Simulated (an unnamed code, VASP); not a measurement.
# Cross-check of Mo2CCl2 (Mo2CCl2 MXene monolayer) between VASP and the unnamed code

Aim: how closely do two programs agree when they are given the same cell, functional and k mesh? Of the first pair: The structure shown is the start of the unnamed-code relaxation below; VASP solves that cell, so the two are compared at the walk's first step.

Method: plane waves, with VASP 6.6.1 beside it; PBE with D3(BJ), in the unnamed code.

## 1. Starting point

The cell holds 5 atoms: 2 Cl, 2 Mo and 1 C. Its edges and angles: a = 3.025 Å, b = 3.025 Å, c = 42.397 Å, α = 90.0°, β = 90.0°, γ = 120.0°. Vacuum lies along c.

## 2. The unnamed code: relaxation, PBE with D3(BJ)

The unnamed code runs on its default PAW (the set named soft_2) files.

The two programs are compared at the cell with which this relaxation starts, whose forces are those of its first step.

Input file input.yaml:

```yaml
crystal:
  lattice:
    - [3.024736, 0.0, 0.0]
    - [-1.512368, 2.6194982157, 0.0]
    - [0.0, 0.0, 42.3970420757]
  atoms:
    - { symbol: Cl, position: [0.3333333333, 0.6666666667, 0.4328132129] }
    - { symbol: Mo, position: [0.6666666667, 0.3333333333, 0.4718499173] }
    - { symbol: C, position: [0.0, 0.0, 0.5] }
    - { symbol: Mo, position: [0.3333333333, 0.6666666667, 0.5281500827] }
    - { symbol: Cl, position: [0.6666666667, 0.3333333333, 0.5671867871] }
  periodic: [true, true, false]
kpoints:
  mp_grid: { grid: [12, 12, 1] }
hamiltonian:
  xc: pbe
  dispersion: d3bj
scf:
  occupations: { method: fermi_dirac, width: 0.05 }
  convergence: { dr2_threshold: 1.0e-09 }
relax:
  f_tol: 0.004
  max_steps: 90
  cell: {}
output:
  write_potential: true
  write_density: true
  volumetric_format: npy
```

Started as:

```
$ dft run input.yaml --threads 2 --pin off --max-ram 3072MiB --backend cpu --events-out ev --progress --plain --runs-dir out
```

Numbers of over 12 decimals in the logs are rounded to 6 here.

The program printed:

```text
Warning: relax.cell: scf.convergence.dr2_threshold = 1e-9 eV is looser than the 2.02924441501e-10 eV advised for a relaxation that steers and ends on the stress (1e-10 eV for each atom of the cell: 5, times the square of relax.cell.stress_2d_tol = 0.05 N/m over 15.7 Å (the atoms' height at the walk's start and 5 Å past either face), 3.185e-2 GPa, over a crystal's default 0.05). What an SCF threshold leaves in a stress goes as its square root, and in the free energy as the threshold itself, and one threshold admits the most on a small cell: [figures from the program's tests cut] Set scf.convergence.dr2_threshold to 2.02924441501e-10 eV or tighter. [rest of the remark cut]
Engine: dft, aarch64-unknown-linux-gnu
Pseudopotentials: kind: paw
Pseudopotential: Cl, paw, valence charge 7, recommended cutoff 420 eV (normal), Cl.paw
Pseudopotential: Mo, paw, valence charge 14, recommended cutoff 420 eV (normal), Mo.paw
Pseudopotential: C, paw, valence charge 4, recommended cutoff 420 eV (normal), C.paw
Functional definition: PBE
  parameter kappa = 0.804
  parameter beta = 0.066725
  exchange = pbe_x(kappa = kappa, mu = beta*pi^2/3)
  correlation = pbe_c(beta = beta)
Crystal: 5 atoms, lattice volume = 335.924 Å³
Basis set: ecut = 420 eV, 6477 PW (Γ), exchange–correlation on 48×48×576 points (8 copies of the dense FFT grid, shifted against one another)
Bands: 28, of which v1, the nominal top of the filled ones, is band 23 counted from 1 (22 counted from 0)
Symmetry: 12 space group operations
Space group: P-3m1 (ITA 164), of the structure as read, at distance tolerance 7.0e-5 Å
k-points: 19 of 144
Non-local potential: Cl, projectors of the file, l = 0: 2, l = 1: 2, l = 2: 2
Non-local potential: Mo, projectors of the file, l = 0: 3, l = 1: 2, l = 2: 2, l = 3: 1
Non-local potential: C, projectors of the file, l = 0: 2, l = 1: 2, l = 2: 1
PAW form: soft (Blöchl's): semilocal exchange-correlation on the pseudo side does not see the compensation charge
PAW one-centre angular grid: Cl, 110 points (default); XC on 64 Gauss nodes
PAW one-centre angular grid: Mo, 590 points (default); XC on 64 Gauss nodes
PAW one-centre angular grid: C, 110 points (default); XC on 64 Gauss nodes
Initial density: superposition of atomic densities (neutral atoms: chi_scale 0, normalization atom), corrected by the library's trained network
Initial wavefunctions: pseudopotential atomic-orbital guess
Functional: x = pbe(κ = 0.804, μ = 0.219515), c = pbe(β = 0.066725)
SCF iter   1: F=—  HF=-12324.188063 eV  |F-HF|=—  |Δ(HF+E_count)|=         —  Δρ=6.41e-3  dr2=5.71e-1  ethr=1.77e-3  ⟨swp⟩=16.0  Hψ=4489  notcnv=0
preconditioner: auto → LDOS  [metal: Δε(μ)=0.058 eV  Ē_g=8.645 eV  σ=0.050 eV  W_gap=0.28  n_scr=26 (ndim 8)  ℏωp=11.1 eV  f_vac=0.780  D(μ)=3.66/eV (n_scr^D=18)  β→1.0]
SCF iter   2: F=—  HF=-12324.125859 eV  |F-HF|=—  |Δ(HF+E_count)|=   6.22e-2  Δρ=2.05e-3  dr2=3.24e-2  ethr=1.24e-3  ⟨swp⟩=3.3  Hψ=1041  notcnv=0
SCF iter   3: F=—  HF=-12324.124562 eV  |F-HF|=—  |Δ(HF+E_count)|=   1.30e-3  Δρ=1.49e-3  dr2=1.55e-2  ethr=7.04e-5  ⟨swp⟩=3.5  Hψ=1457  notcnv=0
SCF iter   4: F=—  HF=-12324.121394 eV  |F-HF|=—  |Δ(HF+E_count)|=   3.17e-3  Δρ=3.44e-4  dr2=6.17e-4  ethr=3.37e-5  ⟨swp⟩=3.5  Hψ=1262  notcnv=0
SCF iter   5: F=—  HF=-12324.121378 eV  |F-HF|=—  |Δ(HF+E_count)|=   1.67e-5  Δρ=8.15e-5  dr2=2.98e-5  ethr=1.34e-6  ⟨swp⟩=3.4  Hψ=1292  notcnv=0
SCF iter   6: F=—  HF=-12324.121408 eV  |F-HF|=—  |Δ(HF+E_count)|=   3.03e-5  Δρ=2.13e-5  dr2=1.42e-6  ethr=6.49e-8  ⟨swp⟩=3.9  Hψ=1283  notcnv=0
SCF iter   7: F=—  HF=-12324.121600 eV  |F-HF|=—  |Δ(HF+E_count)|=   1.92e-4  Δρ=3.73e-6  dr2=3.37e-8  ethr=3.08e-9  ⟨swp⟩=3.7  Hψ=1303  notcnv=0
SCF iter   8: F=—  HF=-12324.121600 eV  |F-HF|=—  |Δ(HF+E_count)|=   1.87e-7  Δρ=8.80e-7  dr2=2.92e-9  ethr=7.32e-11  ⟨swp⟩=3.9  Hψ=1441  notcnv=0
SCF iter   9: F=-12324.121600 eV  HF=-12324.121600 eV  |F-HF|=2.76e-9  |Δ(HF+E_count)|=   1.39e-8  Δρ=1.32e-7  dr2=2.89e-11  ethr=2.17e-12  ⟨swp⟩=13.2  Hψ=4991  notcnv=0
SCF 1 converged in 9 iterations: F = -12324.121600 eV  dr2 = 2.89e-11
  greatest PAW one-centre occupation: 0.998 electrons in one spin orbital (limit 2), on the Mo atom at site 3 (counted from 0), in its partial waves of l = 0
[...]
Crystal: 5 atoms, lattice volume = 407.677 Å³
iter 1 solved again at ethr=6.17e-7 eV; its pass at ethr=3.10e-3 eV (dr2=2.84e-4 eV) is discarded
SCF iter   1: F=—  HF=-12325.642764 eV  |F-HF|=—  |Δ(HF+E_count)|=         —  Δρ=2.04e-4  dr2=2.52e-4  ethr=6.17e-7  ⟨swp⟩=3.7  Hψ=4481  notcnv=0
preconditioner: auto → LDOS  [metal: Δε(μ)=0.090 eV  Ē_g=8.129 eV  σ=0.050 eV  W_gap=0.40  n_scr=24 (ndim 8)  ℏωp=10.1 eV  f_vac=0.790  D(μ)=2.00/eV (n_scr^D=12)  β→1.0]
SCF iter   2: F=—  HF=-12325.642722 eV  |F-HF|=—  |Δ(HF+E_count)|=   4.20e-5  Δρ=1.49e-4  dr2=1.48e-4  ethr=5.48e-7  ⟨swp⟩=3.2  Hψ=1032  notcnv=0
SCF iter   3: F=—  HF=-12325.642706 eV  |F-HF|=—  |Δ(HF+E_count)|=   1.63e-5  Δρ=1.44e-5  dr2=9.59e-7  ethr=3.21e-7  ⟨swp⟩=2.6  Hψ=906  notcnv=0
SCF iter   4: F=—  HF=-12325.642687 eV  |F-HF|=—  |Δ(HF+E_count)|=   1.89e-5  Δρ=4.36e-6  dr2=8.49e-8  ethr=2.08e-9  ⟨swp⟩=4.1  Hψ=1417  notcnv=0
SCF iter   5: F=—  HF=-12325.642687 eV  |F-HF|=—  |Δ(HF+E_count)|=   5.13e-8  Δρ=1.21e-6  dr2=6.84e-9  ethr=1.85e-10  ⟨swp⟩=3.8  Hψ=1335  notcnv=0
SCF iter   6: F=-12325.642687 eV  HF=-12325.642687 eV  |F-HF|=4.93e-9  |Δ(HF+E_count)|=   1.48e-8  Δρ=2.89e-7  dr2=2.02e-10  ethr=2.17e-12  ⟨swp⟩=13.2  Hψ=4895  notcnv=0
SCF 14 converged in 6 iterations: F = -12325.642687 eV  dr2 = 2.02e-10
relax step  14: F+E_penalty+E_count = -12325.64268721 eV  Δ(F+E_penalty+E_count) = -2.022e-4 eV  max|allowed force component| = 2.923e-3 eV/Å  Δτ_max = 0.0029 Å  P = +0.024 N/m  Ω = 407.677 Å³  energy of the carried Pulay correction = -1.108e-4 eV  fix = [c, alpha, beta]  reactions: c +0.000 N/m  (6 SCF iters, accepted)
iter 1 solved again at ethr=8.48e-8 eV; its pass at ethr=3.10e-3 eV (dr2=3.90e-5 eV) is discarded
SCF iter   1: F=—  HF=-12325.642479 eV  |F-HF|=—  |Δ(HF+E_count)|=         —  Δρ=1.75e-5  dr2=3.24e-8  ethr=8.48e-8  ⟨swp⟩=6.6  Hψ=7059  notcnv=0
preconditioner: auto → LDOS  [metal: Δε(μ)=0.090 eV  Ē_g=8.131 eV  σ=0.050 eV  W_gap=0.40  n_scr=24 (ndim 8)  ℏωp=10.1 eV  f_vac=0.790  D(μ)=1.99/eV (n_scr^D=12)  β→1.0]
SCF iter   2: F=—  HF=-12325.642792 eV  |F-HF|=—  |Δ(HF+E_count)|=   3.13e-4  Δρ=1.22e-6  dr2=4.82e-9  ethr=7.04e-11  ⟨swp⟩=5.4  Hψ=1942  notcnv=0
SCF iter   3: F=-12325.642792 eV  HF=-12325.642791 eV  |F-HF|=2.70e-7  |Δ(HF+E_count)|=   2.59e-7  Δρ=4.26e-7  dr2=7.43e-10  ethr=2.17e-12  ⟨swp⟩=18.9  Hψ=5631  notcnv=0
SCF 15 converged in 3 iterations: F = -12325.642792 eV  dr2 = 7.43e-10
relax step  15: F+E_penalty+E_count = -12325.64279170 eV  Δ(F+E_penalty+E_count) = -1.045e-4 eV  max|allowed force component| = 2.876e-3 eV/Å  Δτ_max = 0.0000 Å  P = +0.024 N/m  Ω = 407.677 Å³  fix = [c, alpha, beta]  reactions: c +0.000 N/m  stress off target by 2.37e-2 N/m on what of the cell is left free  SCF on the basis re-selected at this cell (its energy is not comparable with the rows above)  (3 SCF iters)
basis re-selected at this cell: Δ(F+E_penalty+E_count) = -1.045e-4 eV, ΔP = -0.000 N/m vs the last step (what re-selecting the basis moved, of the pressure what is left beyond the Pulay correction that the steps carried, after the strain that the cell walked since its last selection, with what the two solves' SCF thresholds leave and, on support functions, any second-order correction that the steps lacked; it is no m [...]
WARN: The input density's exchange-correlation potential varies sharply where the density is thin. Do not read a vacuum level from v_tot or v_xc, or from such a field of the output density. On a cell that repeats whose density bears no net charge and no dipole along the vacuum's axis use v_es (v_loc + v_h of the components); under efield.dipole_correction with no amplitude use v_es + v_field, which holds any external [...]
SCF converged after 3 iterations
Free energy (F): -12325.642792 eV
Harris-Foulkes:  -12325.642791 eV  (|F-HF|=2.70e-7)
Internal energy: -12325.625548 eV  (E = F + TS)
E sigma→0 (E₀):  -12325.634170 eV
Entropy (-TS):   -0.017244 eV (-3.449 meV/atom)
Fermi energy:    -4.427639 eV
--- Per-component energies (eV) ---
  E_band       = -1081.977755
  E_kinetic    = 1297.416470
  E_local      = -174094.146710  (includes V_loc(G=0)·N_el)
  E_nonlocal   = 370.931997
  E_hartree    = 86197.297200
  E_xc         = -629.972806
  E_vxc        = -762.688462  (∫ρ·V_xc dr)
  E_paw        = -7820.302901  (= ΣΔE_a)
  E_vpaw       = -288.087649  (= ΣTr[D̂ρ^β])
  E_aug_tail   = 0.000263  (compensation charges beyond the density's cutoff)
  E_ewald      = 82354.709845
  E_disp       = -1.558905  (pairwise vdW)
  E_smearing   = -0.017244  (= −TS)
  E_closure    = 0.000000  (closes the sum)
  Σ components = -12325.642792   (vs F -12325.642792, Δ=0.00e0)
--- Forces (eV/Å), atoms counted from 1 ---
  atom   1  Cl    -0.00000000     0.00000000     0.00282738
  atom   2  Mo    -0.00000000    -0.00000000    -0.00287578
  atom   3  C      0.00000000     0.00000000     0.00000000
  atom   4  Mo    -0.00000000     0.00000000     0.00287578
  atom   5  Cl    -0.00000000    -0.00000000    -0.00282738
  max |Σ_I F_I| component: 5.55e-17 eV/Å
--- 2D stress c σ (N/m, compression-positive) ---
        0.023708      -0.000000       0.000000
       -0.000000       0.023708       0.000000
        0.000000       0.000000       0.000000
  P = ½ c Tr σ = 0.0237 N/m
--- Band table (eV; the first three rows and the last of 19) ---
  k-point 0: bands = [... 19 lower, -7.5394, -7.4541, -7.4541, -4.5603, -3.9042, -3.9042, -3.3649, -3.2904, ... 1 higher]
  k-point 1: bands = [... 19 lower, -7.8775, -7.2982, -7.1093, -4.6268, -4.1262, -3.8961, -3.2629, -3.2010, ... 1 higher]
  k-point 2: bands = [... 19 lower, -8.1373, -7.4310, -6.7259, -4.8350, -4.3462, -3.8785, -3.1169, -2.9738, ... 1 higher]
  k-point 18: bands = [... 19 lower, -8.4393, -6.2283, -6.0746, -6.0746, -3.4806, -3.4806, -2.9976, -1.4097, ... 1 higher]
  the weakly bound empty levels are not read free of the cell's end (no_gap_told)
--- Relaxed structure (13 steps of the walk, 12 accepted, 2 SCFs on fresh bases) ---
  F+E_penalty+E_count = -12325.64279170 eV   max|allowed force component| = 2.876e-3 eV/Å   (the final SCF, on the basis selected at the relaxed cell)
  cell:  # Å, volume = 407.6765 Å³
    - [3.332152, 0, 0]
    - [-1.666076, 2.885728, 0]
    - [0, 0, 42.3970420757]
  atoms:
    - { symbol: Cl, position: [0.333333, 0.666667, 0.436254] }
    - { symbol: Mo, position: [0.666667, 0.333333, 0.478016] }
    - { symbol: C, position: [0, 0, 0.500000] }
    - { symbol: Mo, position: [0.333333, 0.666667, 0.521984] }
    - { symbol: Cl, position: [0.666667, 0.333333, 0.563746] }
```

It took 1.8 min on 2 threads of Arm Neoverse V1, shared host; peak memory 0.7 GiB.

## 3. VASP: single point, PBE with D3(BJ), start cell, pair 1

The same cell, functional, mesh and smearing now go to VASP, with its own data sets.

Lines of VASP's logs that name or quote its potential files are left out.

Input file INCAR:

```
SYSTEM = Mo2CCl2
PREC = Accurate
ENCUT = 520
EDIFF = 1E-06
NELM = 120
ISMEAR = -1
SIGMA = 0.05
LREAL = .FALSE.
ALGO = Normal
GGA = PE
IVDW = 12
NBANDS = 29
LASPH = .TRUE.
LORBIT = 11
LWAVE = .FALSE.
LCHARG = .FALSE.
ISIF = 2
LDIPOL = .TRUE.
IDIPOL = 3
DIPOL = 0.5 0.5 0.5
LVHAR = .TRUE.
GGA_COMPAT = .FALSE.
NELMDL = -8
KPAR = 2
```

Input file POSCAR:

```
Mo2CCl2
1.0
    3.0247360000      0.0000000000      0.0000000000
   -1.5123680000      2.6194980000      0.0000000000
    0.0000000000      0.0000000000     42.3970420000
Cl Mo C
2 2 1
Direct
    0.3333333333      0.6666666667      0.4328132137
    0.6666666667      0.3333333333      0.5671867863
    0.6666666667      0.3333333333      0.4718499229
    0.3333333333      0.6666666667      0.5281500771
    0.0000000000      0.0000000000      0.5000000000
```

Input file KPOINTS:

```
Automatic mesh
0
Gamma
12 12 1
0 0 0
```

PAW data sets: Cl, Mo_sv and C (PBE family, release 64).

Started as:

```
$ mpirun -np 2 vasp_std
```

The program printed:

```text
[banner, memory and clock lines left out]
running    2 mpi-ranks, on    1 nodes
 distrk:  each k-point on    1 cores,    2 groups
 distr:  one band on    1 cores,    1 groups

 POSCAR found type information on POSCAR ClMoC
 POSCAR found :  3 types and       5 ions
 LDA part: xc-table for (Slater+PW92), standard interpolation
 POSCAR, INCAR and KPOINTS ok, starting setup
 FFT: planning ... GRIDC
 FFT: planning ... GRID_SOFT
 FFT: planning ... GRID
 WAVECAR not read
 entering main loop
       N       E                     dE             d eps       ncg     rms          rms(c)
DAV:   1     0.451527587171E+03    0.45153E+03   -0.23532E+04  1422   0.125E+03
DAV:   2     0.130179413249E+01   -0.45023E+03   -0.44041E+03  1514   0.316E+02
DAV:   3    -0.390661267935E+02   -0.40368E+02   -0.39330E+02  1283   0.907E+01
DAV:   4    -0.405611404301E+02   -0.14950E+01   -0.14419E+01  1528   0.170E+01
DAV:   5    -0.405886286296E+02   -0.27488E-01   -0.26707E-01  1405   0.198E+00
DAV:   6    -0.405894824867E+02   -0.85386E-03   -0.85105E-03  1551   0.321E-01
DAV:   7    -0.405895079306E+02   -0.25444E-04   -0.25436E-04  1429   0.505E-02
DAV:   8    -0.405895092493E+02   -0.13187E-05   -0.13181E-05  1268   0.105E-02    0.437E+01
DAV:   9    -0.352390246069E+02    0.53505E+01   -0.33146E+01  1201   0.320E+01    0.130E+01
DAV:  10    -0.351450697988E+02    0.93955E-01   -0.31114E+00  1257   0.110E+01    0.805E+00
DAV:  11    -0.350999483091E+02    0.45121E-01   -0.37782E-01  1280   0.357E+00    0.152E+00
DAV:  12    -0.350857587657E+02    0.14190E-01   -0.40562E-02  1498   0.129E+00    0.695E-01
DAV:  13    -0.350850247851E+02    0.73398E-03   -0.15153E-02  1262   0.588E-01    0.283E-01
DAV:  14    -0.350848513359E+02    0.17345E-03   -0.12446E-03  1389   0.181E-01    0.123E-01
[...]
DAV:  20    -0.350853671585E+02   -0.55518E-04   -0.49736E-06  1208   0.918E-03    0.345E-03
DAV:  21    -0.350854219448E+02   -0.54786E-04   -0.15173E-06   901   0.444E-03    0.312E-03
DAV:  22    -0.350854437668E+02   -0.21822E-04   -0.61795E-07   913   0.224E-03    0.163E-03
DAV:  23    -0.350854576876E+02   -0.13921E-04   -0.30648E-07   824   0.125E-03    0.720E-04
DAV:  24    -0.350854635966E+02   -0.59089E-05   -0.14688E-07   774   0.863E-04    0.945E-04
DAV:  25    -0.350854646780E+02   -0.10814E-05   -0.34849E-08   741   0.628E-04    0.144E-04
DAV:  26    -0.350854657591E+02   -0.10812E-05   -0.28810E-08   716   0.448E-04    0.305E-04
DAV:  27    -0.350854659446E+02   -0.18549E-06   -0.83776E-09   736   0.301E-04
   1 F= -.36898031E+02 E0= -.36880281E+02  d E =-.355010E-01
```

Hardware: 2 MPI ranks of Intel Xeon 6975P-C (Granite Rapids), shared host.

[end of part 1 of 2]

[Lines on the potential files, build, host, timing and source positions are cut from VASP's logs without a mark.]

[Logs are printed without paths, hosts, clocks, repeated set-up lines and the standing remarks that a program may print on its own settings, such as how far it seeks lower states.]

[Hosts, paths, dates, database ids (printed as entryN), source tags and the programs' standing remarks are cut or masked in the printed files.]

[VASP runs that did not converge can be left out without a line of their own.]
